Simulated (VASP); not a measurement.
Level of theory: PBE GGA, VASP's PBE PAW potentials (set 64) (plane waves; VASP 6.6.1).

VASP ran on this input.

File POSCAR:
```
Zr16H
1
    6.4596472803     0.0000000000     0.0000000000
    3.2298236401     5.5942185357     0.0000000000
    0.0000000000     0.0000000000    21.8588014164
Zr H
16 1
Direct
  0.8323462320   0.3353065360   0.3275682462
  0.3333330000   0.3333330000   0.3264254640
  0.8323462320   0.8323462320   0.3275682462
  0.3353065360   0.8323462320   0.3275682462
  0.0000000000   0.0000000000   0.4379250926
  0.4994794989   0.0010410023   0.4385622320
  0.0010410023   0.4994794989   0.4385622320
  0.4994794989   0.4994794989   0.4385622320
  0.8299078330   0.3401833341   0.5619521401
  0.3333330000   0.3333330000   0.5610589062
  0.8299078330   0.8299078330   0.5619521401
  0.3401833341   0.8299078330   0.5619521401
  0.0000000000   0.0000000000   0.6695011957
  0.4949570233   0.0100859534   0.6761429023
  0.0100859534   0.4949570233   0.6761429023
  0.4949570233   0.4949570233   0.6761429023
  0.3333330000   0.3333330000   0.7270967796
```

File KPOINTS:
```
K-points
0
Gamma
5 5 1
```

**INCAR**
```
SYSTEM = Zr16H
PREC = Normal; ENCUT = 400; LREAL = .False.
LASPH = .True.
EDIFF = 1E-6; NELM = 100; NELMIN = 4
ALGO = Normal; LMAXMIX = 4
ISMEAR = 1; SIGMA = 0.1
GGA = PE
LWAVE = .False.; LCHARG = .False.; LORBIT = 11
LVHAR = .True.
DIPOL = 0.5 0.5 0.5
LDIPOL = .True.; IDIPOL = 3
```

POTCAR, in this order: Zr_sv H (PBE.64 set). Program: vasp_std. Read from the step before: WAVECAR.

Output of the run:

File OSZICAR:
```
       N       E                     dE             d eps       ncg     rms          rms(c)
DAV:   1    -0.133474307069E+03   -0.13347E+03   -0.31672E-03  1668   0.122E-01    0.137E-01
DAV:   2    -0.133686799148E+03   -0.21249E+00   -0.91312E-01  1769   0.203E+00    0.204E+00
DAV:   3    -0.133472231814E+03    0.21457E+00   -0.69281E-01  1796   0.166E+00    0.798E-02
DAV:   4    -0.133473418813E+03   -0.11870E-02   -0.12229E-02  1532   0.172E-01    0.360E-02
DAV:   5    -0.133473457515E+03   -0.38702E-04   -0.10625E-03  1636   0.683E-02    0.205E-02
DAV:   6    -0.133473453193E+03    0.43227E-05   -0.87391E-05  1452   0.227E-02    0.125E-02
DAV:   7    -0.133473453054E+03    0.13828E-06   -0.67154E-06  1188   0.657E-03
   1 F= -.13347345E+03 E0= -.13347098E+03  d E =-.740729E-02
```

File OUTCAR:
```
------------------------ aborting loop because EDIFF is reached ----------------------------------------
  FORCE on cell =-STRESS in cart. coord.  units (eV):
  Direction    XX          YY          ZZ          XY          YZ          ZX
  --------------------------------------------------------------------------------------
  Total       -4.1247614     -4.1247613     -2.0109159      0.0000000      0.0000000      0.0000000
  in kB       -8.3663271     -8.3663268     -4.0787766      0.0000000      0.0000000      0.0000000
  external PRESSURE =      -6.9371435 kB  Pullay stress =       0.0000000 kB
  volume of cell :      789.90
      direct lattice vectors                 reciprocal lattice vectors
     6.459647280  0.000000000  0.000000000     0.154807214 -0.089377989  0.000000000
     3.229823640  5.594218536  0.000000000     0.000000000  0.178755977  0.000000000
     0.000000000  0.000000000 21.858801416     0.000000000  0.000000000  0.045748163
 POSITION                                       TOTAL-FORCE (eV/Angst)
 -----------------------------------------------------------------------------------
      6.45964      1.87578      7.16025        -0.000000      0.013275      0.046263
      3.22982      1.86474      7.13527        -0.000000      0.000000      0.069784
      8.06499      4.65633      7.16025        -0.011497     -0.006638      0.046263
      4.85429      4.65633      7.16025         0.011497     -0.006638      0.046263
      0.00000      0.00000      9.57252        -0.000000      0.000000     -0.011965
      3.22982      0.00582      9.58644        -0.000000      0.006314     -0.013888
      1.61996      2.79420      9.58644         0.005468     -0.003157     -0.013888
      4.83969      2.79420      9.58644        -0.005468     -0.003157     -0.013888
      6.45964      1.90306     12.28360         0.000000     -0.074988     -0.041244
      3.22982      1.86474     12.26408        -0.000000      0.000000      0.118606
      8.04137      4.64269     12.28360         0.064942      0.037494     -0.041244
      4.87792      4.64269     12.28360        -0.064942      0.037494     -0.041244
      0.00000      0.00000     14.63449        -0.000000      0.000000     -0.054488
      3.22982      0.05642     14.77967        -0.000000      0.052674     -0.020619
      1.66378      2.76890     14.77967         0.045617     -0.026337     -0.020619
      4.79587      2.76890     14.77967        -0.045617     -0.026337     -0.020619
      3.22982      1.86474     15.89346        -0.000000      0.000000     -0.033473
 -----------------------------------------------------------------------------------
    total drift:                                0.046631      0.026923     -0.006776
  FREE ENERGIE OF THE ION-ELECTRON SYSTEM (eV)
  ---------------------------------------------------
  free  energy   TOTEN  =      -133.4734530544 eV

  energy  without entropy=     -133.4660457691  energy(sigma->0) =     -133.47098396

 total charge

# of ion       s       p       d       tot
------------------------------------------
    1        2.247   5.933   1.640   9.819
    2        2.246   5.933   1.631   9.809
    3        2.247   5.933   1.640   9.819
    4        2.247   5.933   1.640   9.819
    5        2.234   5.960   1.636   9.830
    6        2.235   5.963   1.632   9.830
    7        2.235   5.963   1.632   9.830
    8        2.235   5.963   1.632   9.830
    9        2.233   5.963   1.629   9.825
   10        2.233   5.967   1.605   9.805
   11        2.233   5.963   1.629   9.825
   12        2.233   5.963   1.629   9.825
   13        2.246   5.934   1.649   9.830
   14        2.230   5.945   1.619   9.794
   15        2.230   5.945   1.619   9.794
   16        2.230   5.945   1.619   9.794
   17        0.547   0.008   0.000   0.555
--------------------------------------------------
tot         36.339  95.212  26.084 157.634
```
(Selected blocks of OUTCAR.)

This is a single-point run: the electronic loop converged, but the atoms were held fixed and are not fully relaxed (forces up to 0.12 eV/Å).

The cell is a thin slab with vacuum, built from Zr (hcp): (001) face, H adsorbed.
